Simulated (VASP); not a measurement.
```xyz
2
Lattice="0.0000 3.3269 3.3269 3.3269 0.0000 3.3269 3.3269 3.3269 0.0000" Properties=species:S:1:pos:R:3 pbc="T T T"
Hg     0.0000     0.0000     0.0000
Te     1.6635     1.6635     1.6635
```

Calculation: PBE GGA, VASP's PBE PAW potentials (set 64) (plane waves; VASP). Settings: 480 eV cut-off, 10×10×10 Γ-centred mesh, first-order Methfessel-Paxton smearing of 0.10 eV, potentials Hg Te.

Energy and stress use the plane-wave basis of the starting cell.

Task: The ions, cell shape and volume at an external pressure of 5.0 GPa are relaxed. Predict the relaxed structure.

Result: 
```xyz
2
Lattice="0.0000 3.2077 3.2077 3.2077 0.0000 3.2077 3.2077 3.2077 0.0000" Properties=species:S:1:pos:R:3 pbc="T T T"
Hg     0.0000     0.0000     0.0000
Te     1.6039     1.6039     1.6039
```
Space group F-43m (216), at a tolerance of 0.03 Å.

Task: How do energy and volume change from the first to the last step?

Result: The energy (σ→0) changes by +53.0 meV/atom and the volume by -10.4 %, in 3 ionic steps.

The compound is HgTe in the zinc blende structure. This run relaxes it under an external pressure of 5 GPa. Symmetry was kept, so distortions that lower it aren't found.
